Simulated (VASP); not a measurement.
VASP runs on Hf (hcp) share one base input (PBE GGA, plane waves, VASP's PBE PAW potentials (set 64)) and change the settings named in each case.

INCAR:
```
SYSTEM = Hf
PREC = Accurate; ENCUT = 400; LREAL = F
LASPH = T
EDIFF = 1E-6; NELM = 100; ALGO = Normal
LMAXMIX = 6
ISMEAR = 1; SIGMA = 0.1
GGA = PE
ISIF = 2
LWAVE = F; LCHARG = F
```

File POSCAR:
```
Hf
5.0520990
  0.3154789722  -0.5452102186   0.0000000000
  0.3154789722   0.5452102186   0.0000000000
  0.0000000000   0.0000000000   1.0000000000
Hf
2
Cart
  0.3154789722   0.1817371030   0.2500000000
  0.3239413802  -0.1817371030   0.7500000000
```

### KPOINTS
```
Automatic
0
gamma
12 12 7
```

POTCAR, in this order: Hf_pv (PBE.64 set). Program: vasp_std.

```csv
change,E(σ→0) (eV/atom),pressure (GPa),largest force (eV/Å),−TS (eV),irreducible k-points
base run,-9.9219,1.29,0.083,-0.0001,296
"KGAMMA = .TRUE., KSPACING = 0.6, KPOINTS file removed",-9.8936,1.56,0.034,-0.0056,20
"KGAMMA = .TRUE., KSPACING = 0.4, KPOINTS file removed",-9.9059,1.45,0.048,-0.0052,60
"KGAMMA = .TRUE., KSPACING = 0.16, KPOINTS file removed",-9.9222,1.25,0.092,0.0001,565
"KGAMMA = .TRUE., KSPACING = 0.25, KPOINTS file removed",-9.9222,0.99,0.104,0.0006,156
"KGAMMA = .FALSE., KSPACING = 0.8, KPOINTS file removed",-9.9209,1.22,0.227,-0.0062,5
```
 Unless said otherwise, spin-orbit coupling is left out, though it shifts the bands of the heavy elements here.

Left out are runs that ran out of time, are held back, or changed the cell or the kind of run, fixed moments of cells without a moment, rows past the twelfth, gaps on odd meshes, pressures of charged cells and columns that move by less than the noise.

The compound is Hf in the hcp structure. The cell was not relaxed at this level, it is distorted from the ideal structure.
